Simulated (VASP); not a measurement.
# A slab model of bismuthene 3 layers, AB, part 2 of 3

Wanted: how bismuthene 3 layers, AB relaxes, and what it costs to take an electron out.

VASP 6.6.1; PBE; plane waves and PAW (Bi).

So far. Step 2 (Relaxing the slab): The run ended after 21 ionic steps, 0.402 eV below its first step, once forces and stress met EDIFFG = -0.02.

## 3. Vacuum level and density of states

A static run writes the electrostatic potential without exchange and correlation (LVHAR), which is flat in the vacuum and gives the level to count from. The dipole correction cancels the field that unlike faces would set up across the vacuum.

Input file INCAR:

```
SYSTEM = Bi
PREC = Normal
ENCUT = 300
EDIFF = 1E-06
NELM = 120
ISMEAR = -1
SIGMA = 0.05
LREAL = .FALSE.
ALGO = Fast
GGA = PE
NBANDS = 31
LORBIT = 11
LWAVE = .FALSE.
LCHARG = .TRUE.
IDIPOL = 3
LDIPOL = .TRUE.
DIPOL = 0.5 0.5 0.5
LVHAR = .TRUE.
LVACPOTAV = .TRUE.
LELF = .TRUE.
NEDOS = 1500
```

Input file POSCAR:

```
Bi
1.0
    4.4375250886      0.0000000000      0.0000000000
   -2.2187625443      3.8430094566      0.0000000000
    0.0000000000      0.0000000000     29.2200000000
Bi
6
Direct
    0.6666666667      0.3333333333      0.3114180764
    0.3333333333      0.6666666667      0.3692486924
    0.0000000000      0.0000000000      0.4585147985
    0.6666666667      0.3333333333      0.5163225374
    0.6666666667      0.3333333333      0.6433459438
    0.3333333333      0.6666666667      0.7011499515
```

Input file KPOINTS:

```
Automatic mesh
0
Gamma
12 12 1
0 0 0
```

Input file KPOINTS_OPT:

```
Line mode
14
Line-mode
Reciprocal
  0.00000000   0.00000000   0.00000000 GAMMA
  0.50000000   0.00000000   0.00000000 M

  0.50000000   0.00000000   0.00000000 M
  0.33333333   0.33333333   0.00000000 K

  0.33333333   0.33333333   0.00000000 K
  0.00000000   0.00000000   0.00000000 GAMMA
```

Potentials, in the order of the species: Bi (PBE family, release 64).

Launch:

```sh
> mpirun -np 2 vasp_std
```

The log of the run:

```text
[banner, memory and clock lines left out]
running    2 mpi-ranks, on    1 nodes
 distrk:  each k-point on    2 cores,    1 groups
 distr:  one band on    1 cores,    2 groups

 POSCAR found type information on POSCAR Bi
 POSCAR found :  1 types and       6 ions
 LDA part: xc-table for (Slater+PW92), standard interpolation
|                                                                             |
|           W    W    AA    RRRRR   N    N  II  N    N   GGGG   !!!           |
|           W    W   A  A   R    R  NN   N  II  NN   N  G    G  !!!           |
|           W    W  A    A  R    R  N N  N  II  N N  N  G       !!!           |
|           W WW W  AAAAAA  RRRRR   N  N N  II  N  N N  G  GGG   !            |
|           WW  WW  A    A  R   R   N   NN  II  N   NN  G    G                |
|           W    W  A    A  R    R  N    N  II  N    N   GGGG   !!!           |
|                                                                             |
|     The number of bands has been changed from the values supplied in        |
|     The orbitals not found in the WAVECAR file will be initialized with     |
|     random numbers, which is usually adequate. For correlated               |
|     calculations, however, you should redo the groundstate calculation.     |
|     I found NBANDS = 31. Now, NBANDS = 32.                                  |
|                                                                             |

 POSCAR, INCAR and KPOINTS ok, starting setup
 FFT: planning ... GRIDC
 FFT: planning ... GRID_SOFT
 FFT: planning ... GRID
 WAVECAR not read
 entering main loop
       N       E                     dE             d eps       ncg     rms          rms(c)
DAV:   1     0.126455760851E+03    0.12646E+03   -0.62637E+03  1216   0.426E+02
DAV:   2    -0.570611528510E+01   -0.13216E+03   -0.12484E+03  1720   0.939E+01
DAV:   3    -0.216332479433E+02   -0.15927E+02   -0.15695E+02  1592   0.358E+01
DAV:   4    -0.228750989263E+02   -0.12419E+01   -0.12413E+01  1728   0.922E+00
DAV:   5    -0.228930343437E+02   -0.17935E-01   -0.17935E-01  1848   0.154E+00    0.442E+00
RMM:   6    -0.228156771285E+02    0.77357E-01   -0.32589E-02  1476   0.645E-01    0.262E+00
RMM:   7    -0.227819693979E+02    0.33708E-01   -0.81924E-02  1537   0.102E+00    0.365E-01
RMM:   8    -0.227755358614E+02    0.64335E-02   -0.17879E-02  1609   0.458E-01    0.298E-01
RMM:   9    -0.227706776473E+02    0.48582E-02   -0.27711E-03  1596   0.193E-01    0.201E-01
RMM:  10    -0.227708298388E+02   -0.15219E-03   -0.78064E-04  1631   0.944E-02    0.958E-02
RMM:  11    -0.227705288534E+02    0.30099E-03   -0.11305E-03  1536   0.101E-01    0.559E-02
RMM:  12    -0.227705908531E+02   -0.62000E-04   -0.11710E-04  1655   0.372E-02    0.224E-02
RMM:  13    -0.227706888736E+02   -0.98021E-04   -0.17464E-04  1528   0.352E-02    0.845E-03
RMM:  14    -0.227707642900E+02   -0.75416E-04   -0.41919E-05  1527   0.166E-02    0.574E-03
RMM:  15    -0.227708946147E+02   -0.13032E-03   -0.24380E-05  1614   0.121E-02    0.372E-03
RMM:  16    -0.227709098468E+02   -0.15232E-04   -0.46828E-06  1488   0.580E-03    0.279E-03
RMM:  17    -0.227709330911E+02   -0.23244E-04   -0.21409E-06  1345   0.356E-03    0.127E-03
RMM:  18    -0.227709405444E+02   -0.74534E-05   -0.91488E-07  1331   0.224E-03    0.659E-04
RMM:  19    -0.227709495035E+02   -0.89591E-05   -0.53795E-07  1247   0.150E-03    0.535E-04
RMM:  20    -0.227709542343E+02   -0.47308E-05   -0.16728E-07  1141   0.103E-03    0.214E-04
RMM:  21    -0.227709587701E+02   -0.45358E-05   -0.88827E-08  1024   0.851E-04    0.141E-04
RMM:  22    -0.227709605673E+02   -0.17972E-05   -0.53410E-08   977   0.754E-04    0.755E-05
RMM:  23    -0.227709608442E+02   -0.27688E-06   -0.77480E-09   786   0.658E-04
|                                                                             |
|           W    W    AA    RRRRR   N    N  II  N    N   GGGG   !!!           |
|           W    W   A  A   R    R  NN   N  II  NN   N  G    G  !!!           |
|           W    W  A    A  R    R  N N  N  II  N N  N  G       !!!           |
|           W WW W  AAAAAA  RRRRR   N  N N  II  N  N N  G  GGG   !            |
|           WW  WW  A    A  R   R   N   NN  II  N   NN  G    G                |
|           W    W  A    A  R    R  N    N  II  N    N   GGGG   !!!           |
|                                                                             |
|     Did not find any points to average over, which means that no vacuum     |
|     field-free region was found. Please increase the size of  your cell     |
|     in the dimension of the dipole correction to obtain accurate            |
|     workfunction values.                                                    |
|                                                                             |

   1 F= -.22770961E+02 E0= -.22766608E+02  d E =-.870605E-02
 Start KPOINTS_OPT (optional k-point list driver)
k-point batch [1-19\42]
       N       E                     dE             ncg
DAV:   1    -0.230753322200E+03   -0.72344E+04     1216
DAV:   2    -0.271528424024E+04   -0.24845E+04     1784
DAV:   3    -0.302188941994E+04   -0.30661E+03     1536
DAV:   4    -0.304318831167E+04   -0.21299E+02     1720
DAV:   5    -0.304351844778E+04   -0.33014E+00     1784
DAV:   6    -0.304352754927E+04   -0.91015E-02     1704
DAV:   7    -0.304352768131E+04   -0.13204E-03     1784
DAV:   8    -0.304352768669E+04   -0.53844E-05     1344
DAV:   9    -0.304352768685E+04   -0.15928E-06      992
[...]
k-point batch [39-42\42]
       N       E                     dE             ncg
DAV:   1     0.794216976955E+04   -0.66767E+02      256
DAV:   2     0.739889261395E+04   -0.54328E+03      408
DAV:   3     0.732666178090E+04   -0.72231E+02      328
DAV:   4     0.732283215454E+04   -0.38296E+01      376
DAV:   5     0.732278890463E+04   -0.43250E-01      392
DAV:   6     0.732278802797E+04   -0.87666E-03      360
DAV:   7     0.732278801512E+04   -0.12849E-04      392
DAV:   8     0.732278801477E+04   -0.35175E-06      296
```

The job ended after 1.9 min (2 MPI ranks of AMD EPYC 7R43, shared host; peak memory 0.41 GiB; 3.9 min of CPU time).

Parts of OUTCAR (step 3):

```text
  LATTYP: Found a hexagonal cell.
 ALAT       =     4.4375250886
 C/A-ratio  =     6.5847515037

The static configuration has the point symmetry C_3v.

 Found     19 irreducible k-points:

   k-points           NKPTS =     19   k-points in BZ     NKDIM =     19   number of bands    NBANDS=     32

   dimension x,y,z NGX =    20 NGY =   20 NGZ =  126
   dimension x,y,z NGXF=    40 NGYF=   40 NGZF=  252

   ENCUT  =  300.0 eV  22.05 Ry    4.70 a.u.   6.27  6.27 41.27*2*pi/ulx,y,z

   NELECT =      30.0000    total number of electrons

 dipolmoment           0.000000      0.000000     -0.002603 electrons x Angstroem

 E-fermi :   0.1321

 k-point     1 :       0.0000    0.0000    0.0000
  band No.  band energies     occupation
    ...
     12      -0.5321      2.00000
     13      -0.4232      1.99997
     14      -0.4232      1.99997
     15      -0.3222      1.99977
     16      -0.2144      1.99805
     17       0.9449      0.00000
     18       1.5980      0.00000
     19       1.5980      0.00000
     20       1.7099      0.00000
     21       2.0757      0.00000
    ...

 k-point     2 :       0.0833   -0.0000    0.0000
  band No.  band energies     occupation
    ...
     11      -0.9144      2.00000
     12      -0.6610      2.00000
     13      -0.5601      2.00000
     14      -0.5172      2.00000
     15       0.0979      1.32951
     16       0.4563      0.00305
     17       0.9501      0.00000
     18       1.3743      0.00000
     19       1.7113      0.00000
     20       1.8241      0.00000
    ...

  Total        0.0729113      0.0729113      0.1946504      0.0000000     -0.0000000     -0.0000000
  in kB        0.2344299      0.2344299      0.6258547      0.0000000     -0.0000000     -0.0000000
  external PRESSURE =       0.3649049 kB  Pullay stress =       0.0000000 kB

  energy-cutoff  :      300.00
  volume of cell :      498.30
      direct lattice vectors                 reciprocal lattice vectors
     4.437525089  0.000000000  0.000000000     0.225350839  0.130106367  0.000000000
    -2.218762544  3.843009457  0.000000000     0.000000000  0.260212735  0.000000000
     0.000000000  0.000000000 29.220000000     0.000000000  0.000000000  0.034223135

 POSITION                                       TOTAL-FORCE (eV/Angst)
 -----------------------------------------------------------------------------------
      2.21876      1.28100      9.09964         0.000000     -0.000000      0.004006
     -0.00000      2.56201     10.78945         0.000000      0.000000     -0.018653
      0.00000      0.00000     13.39780        -0.000000      0.000000     -0.001495
      2.21876      1.28100     15.08694        -0.000000      0.000000     -0.013267
      2.21876      1.28100     18.79857        -0.000000     -0.000000      0.013797
     -0.00000      2.56201     20.48760        -0.000000     -0.000000      0.015612
 -----------------------------------------------------------------------------------
    total drift:                                0.000000      0.000000     -0.000058

  FREE ENERGIE OF THE ION-ELECTRON SYSTEM (eV)
  ---------------------------------------------------
  free  energy   TOTEN  =       -22.7709608442 eV

  energy  without entropy=      -22.7622547934  energy(sigma->0) =      -22.76660782

 vacuum level on the upper side and lower side of the slab         3.940         3.967

 total charge
# of ion       s       p       d       tot
------------------------------------------
    1        1.736   1.917   0.049   3.702
    2        1.741   1.911   0.067   3.719
    3        1.741   1.911   0.067   3.720
    4        1.743   1.911   0.053   3.707
    5        1.742   1.909   0.054   3.705
    6        1.735   1.917   0.050   3.702
--------------------------------------------------
tot         10.438  11.477   0.341  22.256

[... 1 part as in an earlier step ...]

[... 7 further parts left out ...]
```

This step gave:

```
electronic cycles                          : 23
Fermi energy                               : 0.1321 eV
DOS at the Fermi level                     : 1.131 states/eV/cell
dipole moment                              : 0, 0, -0.002603 e·Å
vacuum levels                              : 3.94, 3.967 eV
work functions of the upper and lower face : 3.808, 3.835 eV
```

Electronic bands along the path, in eV, zero at the Fermi level; # counts the bands kept:

| point | #8 | #9 | #10 | #11 | #12 | #13 | #14 | #15 |
| --- | --- | --- | --- | --- | --- | --- | --- | --- |
| Γ | -0.66 | -0.56 | -0.56 | -0.45 | -0.35 | 0.81 | 1.47 | 1.47 |
| 0.46 of the way | -1.36 | -1.23 | -1.14 | -0.61 | 0.31 | 0.66 | 1.50 | 1.89 |
| M | -1.97 | -1.96 | -1.70 | -1.44 | 0.29 | 0.72 | 1.37 | 1.82 |
| 0.54 of the way | -2.50 | -2.18 | -1.70 | -1.48 | 0.72 | 1.20 | 1.41 | 1.70 |
| K | -2.38 | -2.28 | -2.20 | -1.63 | 0.80 | 0.95 | 1.27 | 1.63 |
| 0.54 of the way | -1.97 | -1.61 | -0.90 | -0.51 | 0.73 | 1.26 | 1.42 | 1.51 |
| Γ | -0.66 | -0.56 | -0.56 | -0.45 | -0.35 | 0.81 | 1.47 | 1.47 |

The density of states has structure finer than the step of the table below, so its rows give means over 1 eV, whole bins alone (the curve runs from -12.0 to 7.55 eV). Peaks (eV: height): total 2.5: 8.22, 5.4: 8.42, 5.9: 9.06, 6.3: 7.93; Bi s -11.2: 3.97, -9.9: 4.38; Bi p -2.7: 4.32, -2.2: 4.80, -1.7: 4.97, 2.5: 4.43; Bi d 2.5: 0.463, 5.4: 1.28, 5.9: 1.11, 6.3: 0.962.

Means over bins of 0.072 eV. Density of states against energy, zero at the Fermi level; means over each step; values in states/eV/cell:

| energy (eV) | total | Bi s | Bi p | Bi d |
| --- | --- | --- | --- | --- |
| -11 | 2.55 | 2.12 | 0.0825 | 0.0123 |
| -10 | 3.75 | 3.17 | 0.128 | 0.0205 |
| -9 | 2.03 | 1.75 | 0.0614 | 0.00687 |
| -8 | 0.145 | 0.130 | 0.00336 | 1.3e-4 |
| -7 | 0 | 0 | 0 | 0 |
| -6 | 0 | 0 | 0 | 0 |
| -5 | 1.2e-4 | 0 | 6.3e-5 | 0 |
| -4 | 1.86 | 0.0224 | 1.06 | 0.0166 |
| -3 | 5.21 | 0.0967 | 3.07 | 0.0716 |
| -2 | 6.80 | 0.143 | 4.29 | 0.119 |
| -1 | 3.77 | 0.126 | 2.46 | 0.0778 |
| 0 | 1.16 | 0.0734 | 0.587 | 0.0378 |
| 1 | 5.14 | 0.212 | 2.44 | 0.244 |
| 2 | 6.02 | 0.149 | 3.18 | 0.325 |
| 3 | 5.28 | 0.0792 | 2.86 | 0.331 |
| 4 | 3.21 | 0.0315 | 0.759 | 0.195 |
| 5 | 6.04 | 0.0532 | 0.582 | 0.781 |
| 6 | 7.09 | 0.0878 | 0.735 | 0.861 |
| 7 | 0.610 | 0.00700 | 0.0699 | 0.0723 |

The planar average of the electrostatic potential oscillates, so the rows of the table below give means over windows of 2.43 Å about each position, cut where the curve ends. Its maxima inside the range that stand out by 2 % of the span (Å: eV): 10.0: -5.84, 12.1: 1.53, 14.3: -5.87, 16.9: 3.17, 19.6: -5.87. Its minima: 9.2: -8.75, 10.8: -8.71, 13.4: -8.76, 15.1: -8.75, 18.9: -8.71, 20.4: -8.74.

Zero at the Fermi level. The planar average of the electrostatic potential by height; means over each step:

| height (Å) | planar average of the electrostatic potential (eV) |
| --- | --- |
| 1.22 | 3.83 |
| 3.65 | 3.83 |
| 6.08 | 3.77 |
| 8.51 | -3.14 |
| 10.94 | -5.00 |
| 13.37 | -5.40 |
| 15.80 | -2.76 |
| 18.23 | -3.28 |
| 20.66 | -4.76 |
| 23.09 | 3.62 |
| 25.52 | 3.81 |
| 27.95 | 3.81 |

Density of states in the PAW spheres, an atom over height of the layer and energy from the Fermi level.

Values in states/eV, 22 rows by 6 columns, each cell a mean:
```
0.225 0.135 0.188 0.205 0.113 0.175
0.134 0.067 0.096 0.109 0.042 0.087
0.143 0.078 0.149 0.144 0.082 0.124
0.392 0.313 0.347 0.394 0.318 0.362
0.621 0.525 0.467 0.540 0.453 0.501
0.829 0.676 0.627 0.713 0.774 0.800
0.758 0.710 0.647 0.695 0.886 0.905
0.681 0.717 0.720 0.719 0.711 0.718
0.644 0.713 0.658 0.650 0.587 0.510
0.369 0.468 0.487 0.466 0.633 0.551
0.199 0.319 0.351 0.269 0.525 0.484
0.262 0.414 0.462 0.322 0.029 0.019
0.064 0.099 0.111 0.079 0.004 0.002
0.000 0.000 0.000 0.000 0.000 0.000
0.000 0.000 0.000 0.000 0.000 0.000
0.000 0.000 0.000 0.000 0.000 0.000
0.000 0.000 0.000 0.000 0.000 0.000
0.000 0.000 0.000 0.000 0.000 0.000
0.000 0.000 0.000 0.000 0.000 0.000
0.000 0.000 0.000 0.000 0.000 0.000
0.000 0.000 0.000 0.000 0.000 0.000
0.000 0.000 0.000 0.000 0.000 0.000
```
Columns: height of the layer (Å) from 9.1 to 20.5 (not evenly spaced); rows upwards: energy from the Fermi level (eV) from -7.9 to 0.5.

Electrostatic potential energy in the ca plane at fractional y = 0.333, with atoms of Bi within 0.2 Å of it. With pseudopotentials it is smooth inside the atoms' cores, unlike the true potential.

Ten even steps from '0' (-54 eV) to '9' (4 eV), each cell a mean:
```
88999999999999877899999987789999999999999999
36899999999997533589999853357999999999999999
03799999999985100259999620015899999999999999
01699999999984000048998500003799999999999999
02699999999984000158998510004899999999999999
24899999999996311379999741136899999999999999
67999999999998755789999975578999999999999999
99999999999999999999999999899999999999999999
99998999999999999999999999999989999999999999
99988999998889999999999999999988999999999999
99988999998899999999999999999988999999999999
99999999999999999999999999999999999999999999
```
Columns run along c (16.0 Å, from fractional 0.32 to 0.87 of the cell; values clipped at the 3rd and 97th percentile), rows up along a (4.4 Å). Atoms in or near the plane, at fractional coordinates: Bi at (0.52, 0.67), Bi at (0.64, 0.67).

ELF in the ca plane at fractional y = 0.333, with atoms of Bi within 0.2 Å of it. It is the smooth field of the valence electrons, not physical close to the nuclei.

Values, 7 rows by 16 columns, each cell a mean:
```
0.71 0.44 0.15 0.19 0.48 0.74 0.80 0.31 0.58 0.80 0.64 0.38 0.17 0.04 0.00 0.00
0.80 0.40 0.06 0.09 0.46 0.83 0.91 0.48 0.77 0.90 0.72 0.26 0.04 0.01 0.00 0.00
0.80 0.41 0.06 0.07 0.45 0.83 0.92 0.50 0.79 0.90 0.72 0.25 0.04 0.01 0.00 0.00
0.76 0.43 0.11 0.14 0.46 0.79 0.86 0.37 0.66 0.86 0.68 0.33 0.12 0.02 0.00 0.00
0.54 0.52 0.28 0.32 0.53 0.54 0.49 0.14 0.30 0.53 0.55 0.54 0.39 0.11 0.01 0.00
0.36 0.61 0.41 0.46 0.60 0.32 0.11 0.02 0.04 0.19 0.46 0.69 0.60 0.21 0.03 0.00
0.46 0.56 0.33 0.39 0.56 0.44 0.31 0.08 0.17 0.37 0.51 0.61 0.49 0.15 0.02 0.00
```
Columns run along c (16.0 Å, from fractional 0.32 to 0.87 of the cell), rows up along a (4.4 Å). Atoms in or near the plane, at fractional coordinates: Bi at (0.52, 0.67), Bi at (0.64, 0.67).

Valence density in the ca plane at fractional y = 0.333, with atoms of Bi within 0.2 Å of it. It is the smooth field of the valence electrons, not physical close to the nuclei.

Ten even steps from '0' (-0.04 e/Å³) to '9' (0.34 e/Å³), each cell a mean:
```
76543322223456777542222357776543221111111111
98643221122357999974224699997532211111111111
58743211112358756995335996478632111111111111
17753211112368501796446981058632111111111111
38753211112368623896336993268632111111111111
89743211122358878984334898788532211111111111
87643222223456888753223578887543211111111111
55554332233455555432112245555544321111111111
34555433345554433221111123344555322111111111
34555543345654322211111112234565432111111111
34555543345554332211111122334555432111111111
44554433334555443321111233445554321111111111
```
Columns run along c (16.0 Å, from fractional 0.32 to 0.87 of the cell), rows up along a (4.4 Å). Atoms in or near the plane, at fractional coordinates: Bi at (0.52, 0.67), Bi at (0.64, 0.67).

The density of states holds every band computed, so its fall toward the upper end of the range is no gap.

The map of layer states is cut here 0.5 eV above the Fermi level, so it leaves out the states above that.

The vacuum level lies 3.81 eV above the Fermi level at the upper face; both faces agree, as the slab has next to no dipole.

The program found no field-free point at its default tolerance, but its printed level agrees with the flat part of the planar average.

On this mesh the fine structure of the density of states is sampling noise, and high empty states may be cut by the number of bands.

[end of part 2 of 3]

[Lines on the potential files, build, host, timing and source positions are cut from VASP's logs without a mark.]

[Logs are printed without paths, hosts, clocks, repeated set-up lines and the standing remarks that a program may print on its own settings, such as how far it seeks lower states.]

[Hosts, paths, dates, database ids (printed as entryN), source tags and the programs' standing remarks are cut or masked in the printed files.]

[In band tables of VASP the shares of atoms and orbitals are scaled to a sum of 1 inside the atoms' spheres.]

[Runs that stopped without an error message from VASP are left out.]
